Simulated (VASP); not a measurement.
# Ca7Mg20O27 (P1) in VASP: notebook, part 2 of 2

VASP 6.6.1. Earlier steps stand in the parts before.

## 3. Single point, PBEsol

Contents of INCAR:

```
  PREC = Accurate
  ENCUT = 520
  EDIFF = 1E-6
  ISMEAR = 0
  SIGMA = 0.05
  LREAL = Auto
  LASPH = T
  NELM = 80
  ALGO = Normal
  ISIF = 2
  LWAVE = F
  LCHARG = F
  GGA = PS
  NBANDS = 169
  ISYM = 0
```

Contents of KPOINTS:

```
Automatic mesh
0
Gamma
  1 1 1
  0.25 0.25 0.25
```

Contents of POSCAR:

```
Ca7Mg20O27
1.0
    0.0000000000      6.5290540000      6.5290540000
    6.5290540000      0.0000000000      6.5290540000
    6.5290540000      6.5290540000      0.0000000000
O Mg Ca
27 20 7
Direct
    0.4854750000      0.1812900000      0.1659570000
    0.1651050000      0.5027070000      0.4944920000
    0.5104010000      0.8269170000      0.1680550000
    0.5130430000      0.1537760000      0.8266250000
    0.8288790000      0.5111530000      0.4963130000
    0.4924570000      0.8541070000      0.8489450000
    0.1882410000      0.4845810000      0.1599720000
    0.4776990000      0.1678180000      0.5249750000
    0.8650770000      0.5034730000      0.1702950000
    0.1657200000      0.4791080000      0.8554370000
    0.5012140000      0.8225610000      0.5165790000
    0.8156560000      0.5087590000      0.8197130000
    0.1739540000      0.1546220000      0.5038080000
    0.4914670000      0.4832520000      0.1720060000
    0.8322040000      0.1649590000      0.4982340000
    0.1557950000      0.8534240000      0.4885420000
    0.5247140000      0.5121730000      0.8043540000
    0.8533370000      0.8453030000      0.4904210000
    0.1448640000      0.1803500000      0.1925150000
    0.8590480000      0.1477040000      0.1565090000
    0.1600350000      0.8341050000      0.1871840000
    0.1590480000      0.1533250000      0.8417880000
    0.5212770000      0.5150070000      0.4910660000
    0.8199390000      0.8530950000      0.1518280000
    0.8339150000      0.1549430000      0.8299970000
    0.1651750000      0.8308850000      0.8265380000
    0.8488430000      0.8145790000      0.8317430000
    0.0100210000      0.0226220000      0.9692120000
    0.9804700000      0.6834220000      0.9893560000
    0.0053610000      0.9704010000      0.6701430000
    0.3127410000      0.3351760000      0.3433650000
    0.6587400000      0.6695670000      0.9993890000
    0.9872760000      0.6850560000      0.6707130000
    0.6581090000      0.6678020000      0.6898800000
    0.0225260000      0.9985240000      0.3168860000
    0.3178250000      0.3637110000      0.9951860000
    0.6667270000      0.9898960000      0.3215660000
    0.3620080000      0.3304070000      0.6507690000
    0.6619410000      0.6599700000      0.3503420000
    0.0021670000      0.3339140000      0.9963610000
    0.3437680000      0.9846110000      0.3517100000
    0.0045140000      0.3301940000      0.6618520000
    0.3198300000      0.6740490000      0.3466660000
    0.6603080000      0.3252690000      0.6656020000
    0.3472140000      0.6437220000      0.0008220000
    0.3546190000      0.0022630000      0.6509700000
    0.6723550000      0.3264490000      0.3386300000
    0.6630550000      0.9771480000      0.0259530000
    0.6650660000      0.9980340000      0.6647860000
    0.9982700000      0.6781820000      0.3417730000
    0.6718040000      0.3214560000      0.9938690000
    0.3182060000      0.0079940000      0.0012020000
    0.9855850000      0.3245440000      0.3492250000
    0.3247770000      0.6648120000      0.6783850000
```

Potentials or basis: VASP PAW PBE potentials, release 64 (O, Mg, Ca_sv).

Started as:

```bash
cat potpaw_PBE.64/O/POTCAR potpaw_PBE.64/Mg/POTCAR potpaw_PBE.64/Ca_sv/POTCAR > POTCAR
mpirun -np 1 vasp_std > vasp.out
```

OUTCAR:

```text
PREC = Accurate
   ENCUT = 520
   EDIFF = 1E-6
   ISMEAR = 0
   LREAL = Auto
   LASPH = T
   NELM = 80
   ISIF = 2
   GGA = PS
   ISYM = 0

 ion  position               nearest neighbor table
   1  0.485  0.181  0.166-  51 2.14  31 2.17  37 2.21  36 2.21  41 2.23  48 2.27
   2  0.165  0.503  0.494-  31 2.08  50 2.09  43 2.13  42 2.18  38 2.31  33 2.34
   3  0.510  0.827  0.168-  48 1.98  32 2.13  39 2.18  41 2.23  43 2.25  52 2.35
   4  0.513  0.154  0.827-  49 2.07  44 2.08  38 2.14  52 2.24  48 2.29  36 2.48
   5  0.829  0.511  0.496-  39 2.05  53 2.19  50 2.20  42 2.23  34 2.29  44 2.32
   6  0.492  0.854  0.849-  52 2.01  32 2.08  49 2.08  46 2.22  34 2.26  45 2.35
[... 61 lines left out ...]
  48  0.663  0.977  0.026-  24 1.86   3 1.98   1 2.27  25 2.29   4 2.29  27 2.34  37 2.81  29 2.83
                            39 2.96  41 2.98  32 2.99  51 3.08  52 3.17  28 3.19  30 3.23  44 3.27
  49  0.665  0.998  0.665-   4 2.07   6 2.08   8 2.15  18 2.15  15 2.18  27 2.29  46 2.91  33 2.93
                            38 2.94  34 2.97  44 3.00  47 3.02  30 3.05  32 3.06  52 3.16  37 3.20
  50  0.998  0.678  0.342-  18 2.07  21 2.07   2 2.09   5 2.20  24 2.41   7 2.45  35 2.96  43 2.97
                            37 2.99  33 3.02  31 3.04  42 3.09  39 3.15  34 3.18  45 3.20  29 3.31
  51  0.672  0.321  0.994-   1 2.14  25 2.16  12 2.17  17 2.22  14 2.22  20 2.29  28 2.95  45 2.99
                            34 3.02  37 3.04  44 3.07  42 3.07  48 3.08  36 3.09  40 3.12  32 3.18
  52  0.318  0.008  0.001-   6 2.01  22 2.08  21 2.18   4 2.24   3 2.35  19 2.38  35 2.83  28 2.94
                            40 2.96  46 3.10  38 3.12  32 3.13  43 3.14  49 3.16  48 3.17  45 3.24
  53  0.986  0.325  0.349-  19 1.97   9 1.99  15 2.04   5 2.19  13 2.24   7 2.38  47 2.93  44 2.96
                            42 3.01  35 3.01  31 3.04  39 3.04  30 3.12  40 3.14  36 3.18  41 3.23
  54  0.325  0.665  0.678-  26 2.05  17 2.16  11 2.18  23 2.22  10 2.25  16 2.35  36 2.85  30 2.89
                            41 2.99  45 2.99  29 3.03  43 3.04  38 3.06  33 3.06  39 3.07  44 3.12

IMPORTANT INFORMATION: All symmetrisations will be switched off!
NOSYMM: (Re-)initialisation of all symmetry stuff for point group C_1.

----------------------------------------------------------------------------------------

                                     Primitive cell

  volume of cell :     556.6482

  direct lattice vectors                    reciprocal lattice vectors
[... 206 lines left out ...]
 NGX is ok and might be reduce to    70
   NGX = 35   NGY = 35   NGZ = 35

 number of electron     271.9999989 magnetization

 Free energy of the ion-electron system (eV)
  ---------------------------------------------------
  ext. energy  EPLUGINS =         0.00000000
  ---------------------------------------------------
  free energy    TOTEN  =      -326.73093370 eV

  energy without entropy =     -326.73093370  energy(sigma->0) =     -326.73093370

 E-fermi :   3.8161     XC(G=0): -11.1981

 val. band max:        3.4579142790   @ k =   0.2500   0.0000   0.0000
 cond. band min:       7.2041417741   @ k =   0.0000   0.2500   0.0000
 fundamental gap:      3.7462274951
 Fermi energy:         3.8160978053

 k-point     1 :       0.2500    0.2500    0.2500
  band No.  band energies     occupation
      1     -33.6085      2.00000
      2     -33.0126      2.00000
      3     -32.9479      2.00000
      4     -32.8532      2.00000
      5     -32.6291      2.00000
      6     -32.5862      2.00000
[... 593 lines left out ...]
    147       9.8060      0.00000
    148       9.8924      0.00000
 [bands above 148 left out]

------------------------ aborting loop because EDIFF is reached ----------------------------------------

  FORCE on cell =-STRESS in cart. coord.  units (eV):
  Direction    XX          YY          ZZ          XY          YZ          ZX
  --------------------------------------------------------------------------------------
  -------------------------------------------------------------------------------------
  Total       39.7878204     39.1509901     42.6096241     -1.3946868      1.6864640     -1.6646222
  in kB      114.5196347    112.6866723    122.6415154     -4.0142692      4.8540796     -4.7912131
  external PRESSURE =     116.6159408 kB  Pullay stress =       0.0000000 kB

 VOLUME and BASIS-vectors are now :
 -----------------------------------------------------------------------------
  energy-cutoff  :      520.00
  volume of cell :      556.65
      direct lattice vectors                 reciprocal lattice vectors
     0.000000000  6.529054000  6.529054000    -0.076580773  0.076580773  0.076580773
     6.529054000  0.000000000  6.529054000     0.076580773 -0.076580773  0.076580773
     6.529054000  6.529054000  0.000000000     0.076580773  0.076580773 -0.076580773

 POSITION                                       TOTAL-FORCE (eV/Angst)
 -----------------------------------------------------------------------------------
      2.26719      4.25323      4.35334         0.133374      1.353146     -2.017627
      6.51077      4.30654      4.36018         0.548248      2.988890      0.105401
      6.49623      4.42968      8.73142         0.372167      0.900482     -4.157046
      6.40109      8.74676      4.35370         2.883024     -1.886215      1.703095
      6.57780      8.65225      8.74914         1.413969      0.661359     -1.094757
     11.11932      8.75809      8.79179        -4.517042      0.161678     -2.860867
[... 46 lines left out ...]
      4.39907      8.71505      8.55390         1.808418      2.297933      2.197630
      8.76981      6.54970      6.46108        -1.243059     -0.357042      0.053755
 -----------------------------------------------------------------------------------
    total drift:                               -0.000466      0.012508     -0.020196

  FREE ENERGIE OF THE ION-ELECTRON SYSTEM (eV)
  ---------------------------------------------------
  free  energy   TOTEN  =      -326.7309336991 eV

  energy  without entropy=     -326.7309336991  energy(sigma->0) =     -326.73093370
```

OSZICAR:

```text
N       E                     dE             d eps       ncg     rms          rms(c)
DAV:   1     0.248206215871E+04    0.24821E+04   -0.13643E+05  1384   0.155E+03
DAV:   2    -0.116720523444E+03   -0.25988E+04   -0.25068E+04  1643   0.414E+02
DAV:   3    -0.362637644416E+03   -0.24592E+03   -0.24418E+03  1656   0.134E+02
DAV:   4    -0.373955849098E+03   -0.11318E+02   -0.11292E+02  2192   0.250E+01
DAV:   5    -0.374556744760E+03   -0.60090E+00   -0.60068E+00  1952   0.481E+00    0.379E+01
DAV:   6    -0.329127283652E+03    0.45429E+02   -0.21643E+02  1552   0.364E+01    0.133E+01
DAV:   7    -0.327727613649E+03    0.13997E+01   -0.13113E+01  1608   0.119E+01    0.820E+00
DAV:   8    -0.326749080441E+03    0.97853E+00   -0.26120E+00  1720   0.668E+00    0.156E+00
DAV:   9    -0.326734083008E+03    0.14997E-01   -0.56571E-01  1656   0.236E+00    0.774E-01
DAV:  10    -0.326732180845E+03    0.19022E-02   -0.10718E-01  1936   0.106E+00    0.468E-01
DAV:  11    -0.326730889368E+03    0.12915E-02   -0.19594E-02  1672   0.453E-01    0.219E-01
DAV:  12    -0.326730906407E+03   -0.17039E-04   -0.53067E-03  1600   0.261E-01    0.627E-02
DAV:  13    -0.326730954033E+03   -0.47626E-04   -0.11458E-03  1592   0.111E-01    0.529E-02
DAV:  14    -0.326730937826E+03    0.16207E-04   -0.28278E-04  1784   0.525E-02    0.215E-02
DAV:  15    -0.326730934859E+03    0.29672E-05   -0.73814E-05  1680   0.314E-02    0.134E-02
DAV:  16    -0.326730935022E+03   -0.16308E-06   -0.28967E-05  1584   0.170E-02    0.851E-03
DAV:  17    -0.326730933931E+03    0.10907E-05   -0.10823E-05  1488   0.106E-02    0.404E-03
DAV:  18    -0.326730933699E+03    0.23205E-06   -0.27255E-06  1040   0.524E-03
   1 F= -.32673093E+03 E0= -.32673093E+03  d E =-.504541E-24
```

Run time: 20 min. Hardware: 1 thread of Intel Xeon Platinum 8259CL at 2.50GHz (Skylake/Cascade Lake), shared host; peak memory 0.84 GiB.

Results:

| Property | Result |
| --- | --- |
| Free energy | -326.7309 eV |
| Pressure | 11.7 GPa |
| Largest force | 6.783 eV/Å |
| Band gap on the k mesh | 3.75 eV |

Forces on the atoms (eV/Å):
```
O    0.133  1.353 -2.018
O    0.548  2.989  0.105
O    0.372  0.900 -4.157
O    2.883 -1.886  1.703
O    1.414  0.661 -1.095
O   -4.517  0.162 -2.861
O    1.298 -0.624  1.582
O   -1.469 -1.653  1.773
O   -0.199 -5.169 -1.367
O   -0.787 -1.781  0.422
O    0.151 -0.693  2.472
O    0.787  2.393  2.159
O    0.432  1.597  0.211
O    1.635  0.871  1.514
O    0.437 -0.524 -1.568
O   -0.887  1.427 -0.563
O    1.071  0.079 -2.413
O    0.847 -0.429 -1.179
O   -4.824 -0.182  0.416
O    1.397 -0.204  0.025
O   -1.623  0.202  1.389
O    0.240 -2.264  2.304
O   -1.756 -0.886 -3.303
O    0.021  5.985  0.196
O   -1.381 -0.150  1.544
O    2.229  0.556 -0.195
O    0.000 -0.207 -0.276
Mg  -0.420  0.278 -2.936
Mg   0.207  2.830 -0.067
Mg   2.075 -0.843  1.750
Mg  -0.932  0.165  0.614
Mg   0.208  0.679 -0.385
Mg  -2.256 -0.146 -0.788
Mg  -1.668 -1.418  0.913
Mg   1.606 -0.931 -0.642
Mg  -1.261  1.883 -1.760
Mg   0.806  0.671  1.078
Mg   1.538 -0.535 -1.155
Mg  -0.758  0.457  1.601
Mg   0.442  0.619 -0.141
Mg   0.733 -1.908  0.407
Mg   0.007 -0.371 -0.267
Mg  -1.132 -0.301  0.385
Mg   0.211  1.355  1.032
Mg   1.382 -0.218 -0.277
Mg   1.030 -0.734 -1.934
Mg  -0.507 -0.580  0.212
Ca  -0.092 -6.217  2.712
Ca  -0.709  0.686  1.289
Ca  -2.328 -1.928 -1.315
Ca   0.419  0.549 -0.040
Ca   2.382  1.497  0.643
Ca   1.808  2.298  2.198
Ca  -1.243 -0.357  0.054
```

Stress tensor (GPa, compression positive):
```
11.45 -0.40 -0.48
-0.40 11.27  0.49
-0.48  0.49 12.26
```

Levels at points of the mesh, in eV from the valence-band top:
| k point | band 133 | band 134 | band 135 | band 136 | band 137 | band 138 | band 139 | band 140 |
| --- | --- | --- | --- | --- | --- | --- | --- | --- |
| (0.25, 0.25, 0.25) | -0.45 | -0.37 | -0.27 | -0.02 | 3.75 | 5.28 | 5.53 | 5.72 |

Caveat: the k points lie up to 0.83 Å⁻¹ apart; the PAW data sets were made with another functional, which shifts forces and pressure a little; a shifted mesh leaves out Γ, where band edges can lie.
